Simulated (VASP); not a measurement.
# SbP (P-6m2) in VASP: single point with PBE

Aim: the single point of SbP with PBE.

Everything below comes from runs of VASP 6.6.1. Logs are shortened: lines on timing, memory, paths and dates and some standing lists are left out, and cuts for length are marked.

### 1 The cell of the first run

Symmetry: P-6m2, No. 187, hexagonal system. Conventional cell: a = 3.738 Å, b = 3.738 Å, c = 3.723 Å, α = 90.00°, β = 90.00°, γ = 120.00°. Within 3.8 Å of Sb (site symmetry -6m2) lie 6 P at 2.85 Å and 8 Sb at 3.72 to 3.74 Å. P (site symmetry -6m2) has 6 Sb at 2.85 Å and 8 P at 3.72 to 3.74 Å within 3.8 Å.

The cell was generated, and may not be a known phase.

### 2 Single point, PBE

Input file INCAR:

```
  PREC = Accurate
  ENCUT = 500
  EDIFF = 1E-6
  ISMEAR = 0
  SIGMA = 0.2
  LREAL = F
  LASPH = T
  NELM = 120
  ALGO = Normal
  ISIF = 2
  LWAVE = F
  LCHARG = F
  GGA = PE
  NBANDS = 12
  GGA_COMPAT = F
```

Input file KPOINTS:

```
Automatic mesh
0
Gamma
  6 6 4
```

Input file POSCAR:

```
SbP
1.0
    3.7375084672     -0.0000000030      0.0000000000
   -1.8687542310      3.2367772809      0.0000000000
    0.0000000000      0.0000000000      3.7228621264
Sb P
1 1
Direct
    0.0000000000      0.0000000000      0.0000000000
    0.3333333333      0.6666666667      0.5000000000
```

Potentials or basis: VASP PAW PBE potentials, release 64 (Sb, P).

The run is started by

```console
$ cat potpaw_PBE.64/Sb/POTCAR potpaw_PBE.64/P/POTCAR > POTCAR
$ mpirun -np 1 vasp_std > vasp.out
```

OUTCAR:

```text
PREC = Accurate
   ENCUT = 500
   EDIFF = 1E-6
   ISMEAR = 0
   LREAL = F
   LASPH = T
   NELM = 120
   ISIF = 2
   GGA = PE

 ion  position               nearest neighbor table
   1  0.000  0.000  0.000-   2 2.85   2 2.85   2 2.85   2 2.85   2 2.85   2 2.85
   2  0.333  0.667  0.500-   1 2.85   1 2.85   1 2.85   1 2.85   1 2.85   1 2.85

  LATTYP: Found a hexagonal cell.
 ALAT       =     3.7375084672
 C/A-ratio  =     0.9960812555

  Lattice vectors:

 A1 = (   3.7375084672,  -0.0000000030,   0.0000000000)
 A2 = (  -1.8687542310,   3.2367772809,   0.0000000000)
 A3 = (   0.0000000000,   0.0000000000,   3.7228621264)

Analysis of symmetry for initial positions (statically):
=====================================================================
 Subroutine PRICEL returns:
 Original cell was already a primitive cell.

 Routine SETGRP: Setting up the symmetry group for a
 hexagonal supercell.

 Subroutine GETGRP returns: Found 12 space group operations
 (whereof 12 operations were pure point group operations)
 out of a pool of 24 trial point group operations.

The static configuration has the point symmetry D_3h.

Analysis of symmetry for dynamics (positions and initial velocities):
=====================================================================
 Subroutine PRICEL returns:
 Original cell was already a primitive cell.

 Routine SETGRP: Setting up the symmetry group for a
 hexagonal supercell.

 Subroutine GETGRP returns: Found 12 space group operations
 (whereof 12 operations were pure point group operations)
 out of a pool of 24 trial point group operations.

The dynamic configuration has the point symmetry D_3h.

 Subroutine INISYM returns: Found 12 space group operations
 (whereof 12 operations are pure point group operations),
 and found     1 'primitive' translations

----------------------------------------------------------------------------------------

                                     Primitive cell

  volume of cell :      45.0373

  direct lattice vectors                    reciprocal lattice vectors
     3.737508467 -0.000000003  0.000000000     0.267557922  0.154474638  0.000000000
    -1.868754231  3.236777281  0.000000000     0.000000000  0.308949277  0.000000000
     0.000000000  0.000000000  3.722862126     0.000000000  0.000000000  0.268610538

  length of vectors
     3.737508467  3.737508467  3.722862126     0.308949277  0.308949277  0.268610538

  position of ions in fractional coordinates (direct lattice)
     0.000000000  0.000000000  0.000000000
     0.333333333  0.666666667  0.500000000

  ion indices of the primitive-cell ions
   primitive index   ion index
                 1           1
                 2           2

----------------------------------------------------------------------------------------

 KPOINTS: Automatic mesh

Automatic generation of k-mesh.
 Grid dimensions read from file:
 generate k-points for:    6    6    4

 Generating k-lattice:

  Cartesian coordinates                     Fractional coordinates (reciprocal lattice)
     0.044592987  0.025745773  0.000000000     0.166666667 -0.000000000  0.000000000
     0.000000000  0.051491546  0.000000000     0.000000000  0.166666667  0.000000000
     0.000000000  0.000000000  0.067152635     0.000000000  0.000000000  0.250000000

  Length of vectors
     0.051491546  0.051491546  0.067152635

  Shift w.r.t. Gamma in fractional coordinates (k-lattice)
     0.000000000  0.000000000  0.000000000

 Subroutine IBZKPT returns following result:
 ===========================================

 Found     21 irreducible k-points:

 Following reciprocal coordinates:
            Coordinates               Weight
  0.000000  0.000000  0.000000      1.000000
  0.166667  0.000000  0.000000      6.000000
  0.333333  0.000000  0.000000      6.000000
  0.500000  0.000000  0.000000      3.000000
  0.166667  0.166667  0.000000      6.000000
  0.333333  0.166667  0.000000     12.000000
[... 13 lines left out ...]
  0.333333  0.166667  0.500000     12.000000
  0.333333  0.333333  0.500000      2.000000
   k-points           NKPTS =     21   k-points in BZ     NKDIM =     21   number of bands    NBANDS=     12
   number of dos      NEDOS =    301   number of ions     NIONS =      2
   total plane-waves  NPLWV =  21952
   dimension x,y,z NGX =    28 NGY =   28 NGZ =   28
   dimension x,y,z NGXF=    56 NGYF=   56 NGZF=   56
   ions per type =               1   1
   NGX,Y,Z   is equivalent  to a cutoff of  12.45, 12.45, 12.50 a.u.
   NGXF,Y,Z  is equivalent  to a cutoff of  24.91, 24.91, 25.01 a.u.
 SYSTEM =  unknown system
   PREC   = accura    normal or accurate (medium, high low for compatibility)
   ISTART =      0    job   : 0-new  1-cont  2-samecut
   ICHARG =      2    charge: 1-file 2-atom 10-const
   ISPIN  =      1    spin polarized calculation?
   LNONCOLLINEAR =      F non collinear calculations
   LSORBIT =      F    spin-orbit coupling
   LASPH  =      T    aspherical Exc in radial PAW
   ENCUT  =  500.0 eV  36.75 Ry    6.06 a.u.   6.81  6.81  6.79*2*pi/ulx,y,z
   NELM   =    120;   NELMIN=  2; NELMDL= -5     # of ELM steps
   EDIFF  = 0.1E-05   stopping-criterion for ELM
   LREAL  =      F    real-space projection
   EDIFFG = 0.1E-04   stopping-criterion for IOM
   NSW    =      0    number of steps for IOM
   IBRION =     -1    ionic relax: 0-MD 1-quasi-New 2-CG
   NFREE  =      0    steps in history (QN), initial steepest desc. (CG)
   ISIF   =      2    stress and relaxation
   ISYM   =      2    0-nonsym 1-usesym 2-fastsym
   POTIM  = 0.5000    time-step for ionic-motion
   TEBEG  =    0.0;   TEEND  =   0.0 temperature during run
   PSTRESS=    0.0 pullay stress
   NELECT =      10.0000    total number of electrons
   NUPDOWN=      -1.0000    fix difference up-down
   EMIN   =  10.00;   EMAX   =-10.00  energy-range for DOS
   EFERMI =   0.00;   METHOD = LEGACY
   ISMEAR =     0;   SIGMA  =   0.20  broadening in eV -4-tet -1-fermi 0-gaus
   EFERMI_NEDOS =   21; number of points for ismear=-14 and -15
   IALGO  =     38    algorithm
   IMIX   =      4    mixing-type and parameters
     AMIX     =   0.40;   BMIX     =  1.00
     AMIX_MAG =   1.60;   BMIX_MAG =  1.00
  volume/ion in A,a.u.               =      22.52       151.96
  Fermi-wavevector in a.u.,A,eV,Ry     =   0.991328  1.873339 13.370878  0.982732
  Thomas-Fermi vector in A             =   2.123062
   LORBIT       =      0    0 simple, 1 ext, 2 COOP (PROOUT), +10 PAW based schemes
   GGA     = PE    functional components
   LHFCALC =     F    Hartree Fock is set to
   AEXX    =    0.0000 exact exchange contribution
   IVDW    =     0    specifies the selected vdW correction
   LEPSILON=     F    determine dielectric tensor
   LRPA    =     F    only Hartree local field effects (RPA)
 non-spin polarized calculation
 Gauss-broadening in eV      SIGMA  =   0.20
  energy-cutoff  :      500.00
  volume of cell :       45.04
 maximum number of plane-waves:      1165
 NGX is ok and might be reduce to    28
   NGX = 13   NGY = 13   NGZ = 13

 number of electron      10.0000000 magnetization

 number of electron       9.9999999 magnetization

 Free energy of the ion-electron system (eV)
  ---------------------------------------------------
  ext. energy  EPLUGINS =         0.00000000
  ---------------------------------------------------
  free energy    TOTEN  =        -9.03772066 eV

  energy without entropy =       -9.02722641  energy(sigma->0) =       -9.03247354

 E-fermi :   7.6389     XC(G=0): -10.1890

 val. band max:        7.5762151354   @ k =   0.1667   0.0000   0.5000
 cond. band min:       7.8665744363   @ k =   0.0000   0.0000   0.5000
 fundamental gap:      0.2903593008
 Fermi energy:         7.6388821042

 k-point     1 :       0.0000    0.0000    0.0000
  band No.  band energies     occupation
      1      -5.9462      2.00000
      2       2.9607      2.00000
      3       4.4608      2.00000
      4       6.5120      2.00000
      5       6.5120      2.00000
      6      10.2214      0.00000
      7      10.2214      0.00000
      8      11.1273      0.00000
      9      14.3671      0.00000
     10      14.8811      0.00000
     11      18.0230      0.00000
     12      18.0253      0.00000

 k-point     2 :       0.1667    0.0000    0.0000
  band No.  band energies     occupation
      1      -5.5945      2.00000
      2       2.0455      2.00000
      3       4.8047      2.00000
      4       5.8676      2.00000
      5       6.0578      2.00000
      6       9.5438      0.00000
      7      11.2135      0.00000
      8      12.4262      0.00000
      9      12.8764      0.00000
     10      15.5808      0.00000
     11      17.5781      0.00000
     12      17.7296      0.00000

 k-point     3 :       0.3333    0.0000    0.0000
  band No.  band energies     occupation
      1      -4.5920      2.00000
      2      -0.0830      2.00000
      3       5.0222      2.00000
      4       5.7491      2.00000
      5       5.8518      2.00000
      6       9.1675      0.00000
      7      10.5891      0.00000
      8      12.4858      0.00000
      9      12.5894      0.00000
     10      16.4126      0.00000
     11      17.1129      0.00000
     12      17.9868      0.00000

 k-point     4 :       0.5000    0.0000    0.0000
  band No.  band energies     occupation
      1      -3.5796      2.00000
      2      -1.5979      2.00000
      3       4.6994      2.00000
      4       5.8109      2.00000
      5       6.5822      2.00000
      6       9.2589      0.00000
      7       9.5346      0.00000
      8      11.2766      0.00000
      9      12.9951      0.00000
     10      16.8756      0.00000
     11      17.6188      0.00000
     12      19.0207      0.00000

 k-point     5 :       0.1667    0.1667    0.0000
  band No.  band energies     occupation
      1      -4.9111      2.00000
      2       0.6293      2.00000
      3       4.3339      2.00000
      4       5.4579      2.00000
      5       6.5726      2.00000
      6       9.8577      0.00000
      7      11.2336      0.00000
      8      11.4387      0.00000
      9      13.3398      0.00000
     10      14.9302      0.00000
     11      16.2886      0.00000
     12      18.0180      0.00000
[... 183 lines left out ...]
      1      -1.8694      2.00000
      2      -0.9625      2.00000
      3       2.1383      2.00000
      4       2.2760      2.00000
      5       6.9023      2.00000
      6       7.8715      0.10005
      7      10.0842      0.00000
      8      10.1608      0.00000
      9      17.9187      0.00000
     10      18.4634      0.00000
     11      20.7486      0.00000
     12      21.3868      0.00000

 k-point    19 :       0.1667    0.1667    0.5000
  band No.  band energies     occupation
      1      -2.6612      2.00000
      2      -2.1480      2.00000
      3       4.1174      2.00000
      4       4.6767      2.00000
      5       6.6639      2.00000
      6       7.4014      1.90684
      7      11.5374      0.00000
      8      12.0654      0.00000
      9      14.5808      0.00000
     10      15.5202      0.00000
     11      17.8981      0.00000
     12      18.6199      0.00000

 k-point    20 :       0.3333    0.1667    0.5000
  band No.  band energies     occupation
      1      -1.9031      2.00000
      2      -1.0529      2.00000
      3       2.6122      2.00000
      4       2.6534      2.00000
      5       5.8301      2.00000
      6       6.2135      2.00000
      7      11.7915      0.00000
      8      12.4326      0.00000
      9      16.3163      0.00000
     10      17.4241      0.00000
     11      20.1511      0.00000
     12      20.3377      0.00000

 k-point    21 :       0.3333    0.3333    0.5000
  band No.  band energies     occupation
      1      -1.5808      2.00000
      2      -0.4913      2.00000
      3       2.2574      2.00000
      4       2.3735      2.00000
      5       4.9275      2.00000
      6       4.9867      2.00000
      7      13.3081      0.00000
      8      14.1172      0.00000
      9      16.1819      0.00000
     10      18.1676      0.00000
     11      18.9837      0.00000
     12      19.1207      0.00000

------------------------ aborting loop because EDIFF is reached ----------------------------------------

  FORCE on cell =-STRESS in cart. coord.  units (eV):
  Direction    XX          YY          ZZ          XY          YZ          ZX
  --------------------------------------------------------------------------------------
  -------------------------------------------------------------------------------------
  Total       -0.0139749     -0.0139749     -0.1088699     -0.0000000     -0.0000000      0.0000000
  in kB       -0.4971486     -0.4971486     -3.8729890     -0.0000000     -0.0000000      0.0000000
  external PRESSURE =      -1.6224287 kB  Pullay stress =       0.0000000 kB

 VOLUME and BASIS-vectors are now :
 -----------------------------------------------------------------------------
  energy-cutoff  :      500.00
  volume of cell :       45.04
      direct lattice vectors                 reciprocal lattice vectors
     3.737508467 -0.000000003  0.000000000     0.267557922  0.154474638  0.000000000
    -1.868754231  3.236777281  0.000000000     0.000000000  0.308949277  0.000000000
     0.000000000  0.000000000  3.722862126     0.000000000  0.000000000  0.268610538

 POSITION                                       TOTAL-FORCE (eV/Angst)
 -----------------------------------------------------------------------------------
      0.00000      0.00000      0.00000         0.000000     -0.000000      0.000000
      0.00000      2.15785      1.86143        -0.000000      0.000000      0.000000
 -----------------------------------------------------------------------------------
    total drift:                               -0.000000      0.000000     -0.000000

  FREE ENERGIE OF THE ION-ELECTRON SYSTEM (eV)
  ---------------------------------------------------
  free  energy   TOTEN  =        -9.0377206641 eV

  energy  without entropy=       -9.0272264068  energy(sigma->0) =       -9.03247354
```

It took 20 s on 1 thread of Intel Xeon 8259CL, shared host; peak memory 0.16 GiB.

Results:

```
Free energy            : -9.0377 eV
Pressure               : -0.2 GPa
Band gap on the k mesh : zero (bands 5 and 6 overlap by 4.37 eV)
```

Levels at points of the mesh, in eV from the Fermi level:
```csv
k point,band 2,band 3,band 4,band 5,band 6,band 7,band 8,band 9
"(0.00, 0.00, 0.00)",-4.68,-3.18,-1.13,-1.13,2.58,2.58,3.49,6.73
"(0.50, 0.00, 0.00)",-9.24,-2.94,-1.83,-1.06,1.62,1.90,3.64,5.36
"(0.00, 0.00, 0.50)",-10.82,0.23,0.23,1.72,1.90,2.15,2.15,7.12
"(0.50, 0.00, 0.50)",-8.60,-5.50,-5.36,-0.74,0.23,2.45,2.52,10.28
```

Caveat: the k points lie up to 0.42 Å⁻¹ apart, too coarse for converged energies and pressures of a metal; spin-orbit coupling is left out, which moves the levels of the heavy elements.

The gap in the log of VASP goes by the Fermi energy; the results here count the filled bands.